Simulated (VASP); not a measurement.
Computed with PBEsol GGA, VASP's PBE PAW potentials (set 64) (plane waves; VASP).

A VASP calculation is set up with these files.

INCAR:
```
# general
SYSTEM   =  SnTe
PREC     =  Accurate
ENCUT    =  300
LREAL    =  .FALSE.
LASPH    =  .TRUE.

# electronic loop
EDIFF    =  1E-6
NELM     =  100
ALGO     =  Normal
LMAXMIX  =  4

# smearing
ISMEAR   =  1
SIGMA    =  0.1

# functional
GGA      =  PS

# ions
ISIF     =  2

# output
LWAVE    =  .FALSE.
LCHARG   =  .FALSE.
```

**POSCAR**
```
SnTe
6.371630
  0.0000000000   0.5000000000   0.5000000000
  0.5000000000   0.0000000000   0.5000000000
  0.5000000000   0.5000000000   0.0000000000
Sn Te
1 1
direct
  0.0109510000   0.0045450000  -0.0033620000
  0.4890490000   0.4954550000   0.5033620000
```

### KPOINTS
```
Automatic mesh
0
Gamma
 5 5 5
```

POTCAR, in this order: Sn_d Te (PBE.64 set). Program: vasp_std.

At this cut-off the stress carries a Pulay error, which pulls relaxed volumes low.

Question: Predict the energy per atom (σ→0), pressure.

Answer: 
```json
{
 "energy per atom (σ→0)": "-4.166 eV/atom",
 "pressure": "-1.82 GPa"
}
```

File OSZICAR:
```
...
DAV:   6    -0.833550626067E+01    0.60408E-01   -0.14500E-01  2450   0.308E+00    0.300E+00
DAV:   7    -0.833299327778E+01    0.25130E-02   -0.47083E-02  2186   0.140E+00    0.772E-01
DAV:   8    -0.833246346040E+01    0.52982E-03   -0.65885E-03  2100   0.753E-01    0.157E-01
DAV:   9    -0.833251798244E+01   -0.54522E-04   -0.47381E-04  2106   0.204E-01    0.335E-02
DAV:  10    -0.833250939841E+01    0.85840E-05   -0.46708E-05  2088   0.627E-02    0.208E-02
DAV:  11    -0.833250986314E+01   -0.46473E-06   -0.17506E-05  1974   0.353E-02    0.181E-02
DAV:  12    -0.833250958569E+01    0.27745E-06   -0.15973E-06  1418   0.104E-02
   1 F= -.83325096E+01 E0= -.83328499E+01  d E =0.102096E-02
```

The structure comes from a computed database's SnTe entry; how it stands against other phases isn't given here. The cell was not relaxed at this level, atoms are displaced from their ideal sites.
